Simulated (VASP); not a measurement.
A run of VASP 6.6.1 is set up as follows.

INCAR

```
SYSTEM = TeOs
  ALGO = Fast
  EDIFF = 1E-7
  EDIFFG = -0.04
  ENCUT = 600
  GGA = PE
  IBRION = 2
  ISIF = 3
  ISMEAR = 0
  LASPH = .TRUE.
  LCHARG = .FALSE.
  LREAL = .FALSE.
  LWAVE = .FALSE.
  NELM = 100
  NSW = 90
  PREC = Accurate
  SIGMA = 0.1
```

KPOINTS

```
k-points
0
G
  6 6 6
  0 0 0
```

The input POSCAR:

```
TeOs
1.0
    3.2814866133      0.0000000000      0.0000000000
    0.0000000000      3.2814866133      0.0000000000
    0.0000000000      0.0000000000      3.4294246616
Te Os
1 1
Direct
    0.5000000000      0.5000000000      0.5000000000
    0.0000000000      0.0000000000      0.0000000000
```

Potentials or basis: VASP PAW PBE potentials, release 64 (Te, Os).

The run is started by

```bash
$ cat potpaw_PBE.64/Te/POTCAR potpaw_PBE.64/Os/POTCAR > POTCAR
$ mpirun -np 1 vasp_std > vasp.out
```

Q: Predict the space group after relaxing (to 0.05 Å).

A: P4/mmm (No. 123).

Q: What does it give for the relaxed cell?

A: a = 3.219 Å, b = 3.219 Å, c = 3.551 Å, α = 90.00°, β = 90.00°, γ = 90.00°.

Q: What does it give for the band gap on the k mesh?

A: None (metal or under the smearing width).

The path:
| step | energy change (eV) | largest force (eV/Å) | pressure (GPa) | volume (Å³) |
| --- | --- | --- | --- | --- |
| 1 | 0.0000 | 0.0000 | -0.21 | 36.93 |
| 2 | -0.0005 | 0.0000 | 0.35 | 36.80 |
| 3 | -0.0005 | 0.0000 | 0.69 | 36.72 |
| 4 | -0.0007 | 0.0000 | 0.69 | 36.72 |
| 5 | -0.0013 | 0.0000 | 0.68 | 36.72 |
| 6 | -0.0024 | 0.0000 | 0.65 | 36.72 |
| 7 | -0.0045 | 0.0000 | 0.63 | 36.70 |
| 8 | -0.0026 | 0.0000 | 0.59 | 36.64 |
| 9 | -0.0053 | 0.0000 | 0.61 | 36.69 |
| 10 | -0.0054 | 0.0000 | 0.59 | 36.67 |
| 11 | -0.0055 | 0.0000 | 0.59 | 36.68 |
| 12 | -0.0056 | 0.0000 | -0.38 | 36.88 |
| 13 | -0.0057 | 0.0000 | 0.03 | 36.80 |

The run has no spin-orbit coupling, so splittings on Os, Te are missing.

The PBE cell relaxation behind this (2 atoms in its input) needed 86 s of wall time on one MPI rank of AMD EPYC 9R45 (Zen 5). The host was shared, so the time is rough.
